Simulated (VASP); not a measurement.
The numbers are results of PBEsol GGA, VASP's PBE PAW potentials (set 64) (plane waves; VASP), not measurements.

Input for VASP

**POSCAR**
```
FeTe2
1
    5.2440500000     0.0000000000     0.0000000000
    0.0000000000     6.2427700000     0.0000000000
    0.0000000000     0.0000000000     3.8744600000
Fe Te
2 4
Direct
  0.0000000000   0.0000000000   0.0000000000
  0.5000000000   0.5000000000   0.5000000000
  0.2243300000   0.3627900000   0.0000000000
  0.7756700000   0.6372100000   0.0000000000
  0.7243300000   0.1372100000   0.5000000000
  0.2756700000   0.8627900000   0.5000000000
```

File KPOINTS:
```
Automatic mesh
0
Gamma
3 3 4
0 0 0
```

INCAR:
```
# general
SYSTEM   =  FeTe2
PREC     =  Accurate
ENCUT    =  300   # plane-wave cut-off (eV)
LREAL    =  F
LASPH    =  T   # aspherical one-centre terms

# electronic loop
EDIFF    =  1E-6   # SCF stop (eV)
NELM     =  100
ALGO     =  Normal   # blocked Davidson
LMAXMIX  =  4

# smearing
ISMEAR   =  -1   # Fermi-Dirac
SIGMA    =  0.1   # width (eV)

# functional
GGA      =  PS   # PBEsol

# ions
IBRION   =  2   # conjugate gradients
NSW      =  50   # most ionic steps
ISIF     =  3
EDIFFG   =  -0.01   # ionic stop

# output
LWAVE    =  F
LCHARG   =  F
```

POTCAR, in this order: Fe Te (PBE.64 set). Program: vasp_std.

At this cut-off the stress carries a Pulay error, which pulls relaxed volumes low. Energy and stress use the plane-wave basis of the starting cell. Unless said otherwise, spin-orbit coupling is left out, though it shifts the bands of the heavy elements here.

Q: Estimate the energy per atom (σ→0), volume per atom, band gap (on the k-mesh).

A: 
```
Quantity                                                    Result
------------------------  ----------------------------------------
energy per atom (σ→0)                               -5.588 eV/atom
band gap (on the k-mesh)  none (metal, semimetal or under 0.01 eV)
volume per atom                                      20.40 Å³/atom
```

**OSZICAR**
```
...
       N       E                     dE             d eps       ncg     rms          rms(c)
DAV:   1    -0.335485040013E+02   -0.78517E-03   -0.27003E-02   616   0.151E+00    0.243E-01
DAV:   2    -0.335502756386E+02   -0.17716E-02   -0.19907E-02   856   0.173E+00    0.459E-01
DAV:   3    -0.335478749277E+02    0.24007E-02   -0.14315E-02   840   0.143E+00    0.107E-01
DAV:   4    -0.335477812887E+02    0.93639E-04   -0.54366E-04   816   0.194E-01    0.405E-02
DAV:   5    -0.335477706673E+02    0.10621E-04   -0.38413E-05   872   0.602E-02    0.273E-02
DAV:   6    -0.335477696843E+02    0.98300E-06   -0.17673E-06   432   0.148E-02
  10 F= -.33547770E+02 E0= -.33527040E+02  d E =-.509441E-04
```

The structure comes from a computed database's FeTe2 entry (Pnnm); how it stands against other phases isn't given here. This run relaxes it. Symmetry was kept, so distortions that lower it aren't found. The k-mesh is coarse (spacing up to 0.41 per Å, 2π included), so the numbers may not be converged in it. The run is one of a series of settings (EDIFFG = -0.01, IBRION = 2, ISIF = 3, NSW = 50 against the base run), some of them coarse on purpose. The run is not spin-polarised, so no magnetic state was tried.
